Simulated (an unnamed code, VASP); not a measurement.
# Ga (zigzag Ga chain) in two plane-wave programs, part 2 of 2

One calculation is typed for both programs; each brings its own data sets. How far apart do they land? Of the first pair: The structure shown is the start of the unnamed-code relaxation below; VASP solves that cell, so the two are compared at the walk's first step.

VASP 6.6.1 and the unnamed code.

So far: The structure; the unnamed code: relaxation, PBE; VASP: single point, PBE, start cell, pair 1.

## Step 3: VASP: single point, PBE, start cell, pair 1 (continued)

Level of this step: PBE, zero-moment start; plane waves and PAW (Ga_d) (VASP).

Numbers of over 12 decimals in the logs are rounded to 6 here.

Parts of OUTCAR (step 3):

```text
ion  position               nearest neighbor table
   1  0.440  0.500  0.000-   2 2.32   2 2.32
   2  0.560  0.500  0.500-   1 2.32   1 2.32

  LATTYP: Found a simple orthorhombic cell.
 ALAT       =     4.0933450000
 B/A-ratio  =     1.8322423348
 C/A-ratio  =     2.1986908018

 Subroutine GETGRP returns: Found  8 space group operations
 (whereof  4 operations were pure point group operations)

The static configuration has the point symmetry C_2v.
 The point group associated with its full space group is D_2h.

 Found     11 irreducible k-points:

   k-points           NKPTS =     11   k-points in BZ     NKDIM =     11   number of bands    NBANDS=     20

   dimension x,y,z NGX =    60 NGY =   50 NGZ =   28
   dimension x,y,z NGXF=   120 NGYF=  100 NGZF=   56

   ENCUT  =  400.0 eV  29.40 Ry    5.42 a.u.  14.68 12.23  6.68*2*pi/ulx,y,z

   NELECT =      26.0000    total number of electrons

 k-points in reciprocal lattice and weights: Automatic mesh
   0.00000000  0.00000000  0.00000000       0.050
   0.00000000  0.00000000  0.05000000       0.100
   0.00000000  0.00000000  0.10000000       0.100
   0.00000000  0.00000000  0.15000000       0.100
   0.00000000  0.00000000  0.20000000       0.100
   0.00000000  0.00000000  0.25000000       0.100
   0.00000000  0.00000000  0.30000000       0.100
   0.00000000  0.00000000  0.35000000       0.100
   0.00000000  0.00000000  0.40000000       0.100
   0.00000000  0.00000000  0.45000000       0.100
   0.00000000  0.00000000  0.50000000       0.050

 average (electrostatic) potential at core
       1 -73.2908       2 -73.2908

 E-fermi :  -2.9254

 spin component 1
 k-point     1 :       0.0000    0.0000    0.0000
  band No.  band energies     occupation
    ...
      9     -17.5142      1.00000
     10     -17.4942      1.00000
     11     -10.7558      1.00000
     12      -4.7410      1.00000
     13      -3.2838      0.99923
     14      -2.5620      0.00070
     15      -0.5140      0.00000
     16       0.4610      0.00000
     17       0.9765      0.00000
     18       1.4610      0.00000
    ...

 k-point     2 :       0.0000    0.0000    0.0500
  band No.  band energies     occupation
    ...
      9     -17.5003      1.00000
     10     -17.4953      1.00000
     11     -10.7346      1.00000
     12      -4.7582      1.00000
     13      -3.2604      0.99877
     14      -2.7419      0.02487
     15      -0.5019      0.00000
     16       0.7164      0.00000
     17       0.9892      0.00000
     18       1.4604      0.00000
    ...

 k-point     3 :       0.0000    0.0000    0.1000
  band No.  band energies     occupation
    ...
     10     -17.4708      1.00000
     11     -10.6706      1.00000
     12      -4.8353      1.00000
     13      -3.1903      0.99503
     14      -3.1191      0.97965
     15      -0.4689      0.00000
     16       1.0230      0.00000
     17       1.3396      0.00000
     18       1.4517      0.00000
     19       2.2319      0.00000
    ...

 k-point     4 :       0.0000    0.0000    0.1500
  band No.  band energies     occupation
    ...
     10     -17.4381      1.00000
     11     -10.5637      1.00000
     12      -5.0466      1.00000
     13      -3.4370      0.99996
     14      -3.0739      0.95124
     15      -0.4275      0.00000
     16       1.0607      0.00000
     17       1.4113      0.00000
     18       2.1125      0.00000
     19       2.1176      0.00000
    ...

 k-point     5 :       0.0000    0.0000    0.2000
  band No.  band energies     occupation
    ...
      9     -17.4787      1.00000
     10     -17.4067      1.00000
     11     -10.4132      1.00000
     12      -5.4422      1.00000
     13      -3.5574      1.00000
     14      -2.9118      0.43250
     15      -0.4071      0.00000
     16       1.0687      0.00000
     17       1.2966      0.00000
     18       2.0060      0.00000
    ...

 k-point     6 :       0.0000    0.0000    0.2500
  band No.  band energies     occupation
    ...
      9     -17.4541      1.00000
     10     -17.3792      1.00000
     11     -10.2185      1.00000
     12      -5.9605      1.00000
     13      -3.5052      0.99999
     14      -2.7048      0.01198
     15      -0.4635      0.00000
     16       1.0409      0.00000
     17       1.0642      0.00000
     18       2.0061      0.00000
    ...

  Total        0.9315312      0.1322767      3.6367271      0.0000000      0.0000000      0.0000000
  in kB        5.4016429      0.7670291     21.0881834      0.0000000      0.0000000      0.0000000
  external PRESSURE =       9.0856185 kB  Pullay stress =       0.0000000 kB

  energy-cutoff  :      400.00
  volume of cell :      276.30
      direct lattice vectors                 reciprocal lattice vectors
     9.000000000  0.000000000  0.000000000     0.111111111  0.000000000  0.000000000
     0.000000000  7.500000000  0.000000000     0.000000000  0.133333333  0.000000000
     0.000000000  0.000000000  4.093345000     0.000000000  0.000000000  0.244298978

 POSITION                                       TOTAL-FORCE (eV/Angst)
 -----------------------------------------------------------------------------------
      3.95588      3.75000      0.00000        -0.838153      0.000000      0.000000
      5.04412      3.75000      2.04667         0.838153      0.000000      0.000000
 -----------------------------------------------------------------------------------
    total drift:                                0.000087      0.000000     -0.000110

  FREE ENERGIE OF THE ION-ELECTRON SYSTEM (eV)
  ---------------------------------------------------
  free  energy   TOTEN  =        -3.2293551625 eV

  energy  without entropy=       -3.2123334375  energy(sigma->0) =       -3.22084430

 total charge
# of ion       s       p       d       tot
------------------------------------------
    1        1.083   0.611   9.933  11.627
    2        1.083   0.611   9.933  11.627
--------------------------------------------------
tot          2.165   1.223  19.867  23.255

 magnetization (x)
# of ion       s       p       d       tot
------------------------------------------
    1       -0.000  -0.000   0.000  -0.000
    2       -0.000  -0.000   0.000  -0.000
--------------------------------------------------
tot         -0.000  -0.000   0.000  -0.000

[... 6 further parts left out ...]
```

## Step 4: Differences

Known differences besides the potentials themselves: the cutoff is 420 eV in the unnamed code and 400 eV in VASP. Total energies have different zeros and are not compared.

Forces (eV/Å; atoms numbered as in POSCAR):

| atom | unnamed code x, y, z | VASP x, y, z |
| --- | --- | --- |
| Ga1 | -0.815, 0.000, 0.000 | -0.838, 0.000, 0.000 |
| Ga2 | 0.815, 0.000, 0.000 | 0.838, 0.000, 0.000 |

The forces differ by 13 meV/Å r.m.s., which is 2.7 % of the r.m.s. force of 0.484 eV/Å (both taken over all components). Moments aren't recorded for both runs of this pair, so they may hold unlike magnetic states.

## Step 5: unnamed code: relaxation, PBE

This run makes the geometry at which the two programs are then compared. The cell compared in this pair holds 163.95 Å³, against 276.30 Å³ for the pair before.

The structure compared here is the end of the unnamed-code relaxation.

This is the run of step 2 again, met here at its other cell.

## Step 6: VASP: single point, PBE, cell relaxed in part, pair 2

The same cell, functional, mesh and smearing now go to VASP, with its own data sets.

File INCAR:

```
SYSTEM = Ga
PREC = Accurate
ENCUT = 500
EDIFF = 1E-06
NELM = 200
ISMEAR = -1
SIGMA = 0.05
LREAL = .FALSE.
ALGO = Normal
GGA = PE
NBANDS = 20
ISPIN = 2
MAGMOM = 0 0
LORBIT = 11
LWAVE = .FALSE.
LCHARG = .FALSE.
ISIF = 2
LASPH = .TRUE.
GGA_COMPAT = .FALSE.
KPAR = 2
```

File POSCAR:

```
Ga
1.0
    9.0000000000      0.0000000000      0.0000000000
    0.0000000000      7.5000000000      0.0000000000
    0.0000000000      0.0000000000      2.4289299336
Ga
2
Direct
    0.3620150736      0.5000000000      0.0000000000
    0.6379849264      0.5000000000      0.5000000000
```

File KPOINTS:

```
Automatic mesh
0
Gamma
1 1 20
0 0 0
```

PAW data sets: Ga_d (PBE family, release 64).

The run is started by

```bash
$ mpirun -np 2 vasp_std
```

What it wrote:

```text
[... set-up lines as in an earlier step ...]
 entering main loop
       N       E                     dE             d eps       ncg     rms          rms(c)
DAV:   1     0.134931700311E+03    0.13493E+03   -0.12374E+04   912   0.134E+03
DAV:   2     0.799124849968E+01   -0.12694E+03   -0.12290E+03   968   0.300E+02
DAV:   3    -0.430335826340E+01   -0.12295E+02   -0.12257E+02  1028   0.953E+01
DAV:   4    -0.463399595168E+01   -0.33064E+00   -0.33045E+00  1068   0.166E+01
[...]
DAV:  14    -0.445289367235E+01   -0.49100E-05   -0.39030E-06   756   0.134E-02    0.237E-03
DAV:  15    -0.445289887525E+01   -0.52029E-05   -0.18440E-06   720   0.807E-03    0.152E-03
DAV:  16    -0.445289979395E+01   -0.91870E-06   -0.63284E-07   696   0.443E-03
   1 F= -.44528998E+01 E0= -.44518727E+01  d E =-.205425E-02  mag=     0.0000
```

Parts of OUTCAR (step 6):

```text
  Total       -0.4673246      0.2468618      0.0666912      0.0000000      0.0000000      0.0000000
  in kB       -4.5667840      2.4123804      0.6517188      0.0000000      0.0000000      0.0000000
  external PRESSURE =      -0.5008949 kB  Pullay stress =       0.0000000 kB

 POSITION                                       TOTAL-FORCE (eV/Angst)
 -----------------------------------------------------------------------------------
      3.25814      3.75000      0.00000        -0.006438      0.000000      0.000000
      5.74186      3.75000      1.21446         0.006438      0.000000      0.000000
 -----------------------------------------------------------------------------------
    total drift:                               -0.000000      0.000000      0.000000

  FREE ENERGIE OF THE ION-ELECTRON SYSTEM (eV)
  ---------------------------------------------------
  free  energy   TOTEN  =        -4.4528997940 eV

  energy  without entropy=       -4.4508455401  energy(sigma->0) =       -4.45187267

 magnetization (x)
# of ion       s       p       d       tot
------------------------------------------
    1        0.000   0.000   0.000   0.000
    2        0.000   0.000   0.000   0.000
--------------------------------------------------
tot          0.000   0.000   0.000   0.000

[... 1 part as in an earlier step ...]

[... 2 further parts left out ...]
[key lines of the parts left out:]
E-fermi :  -1.9469
```

## Step 7: Differences

What differs besides the data sets and the points named for the pairs above, as far as they apply: the cutoff is 420 eV in the unnamed code and 500 eV in VASP; the unnamed code's pressure holds a Pulay correction, VASP's none. Total energies have different zeros and are not compared.

Compared:

| quantity | unnamed code | VASP | difference |
| --- | --- | --- | --- |
| pressure (GPa) | -0.08 | -0.05 | -0.03 |

The largest component of a force difference here is 9 meV/Å.

## Step 8: Summary of results

```json
{
  "r.m.s. force difference (single point, PBE, start cell, pair 1)": "2.7 % of the r.m.s. force",
  "difference in pressure (single point, PBE, cell relaxed in part, pair 2)": "-0.026 GPa"
}
```

The r.m.s. force difference is 2.7 % of the r.m.s. force (single point, PBE, start cell, pair 1), within the 3 % picked in this series as the mark of a large difference. How closely two codes agree says nothing of how well the functional describes the real material.

[Lines on the potential files, build, host, timing and source positions are cut from VASP's logs without a mark.]

[Logs are printed without paths, hosts, clocks, repeated set-up lines and the standing remarks that a program may print on its own settings, such as how far it seeks lower states.]

[Hosts, paths, dates, database ids (printed as entryN), source tags and the programs' standing remarks are cut or masked in the printed files.]

[VASP runs that did not converge can be left out without a line of their own.]
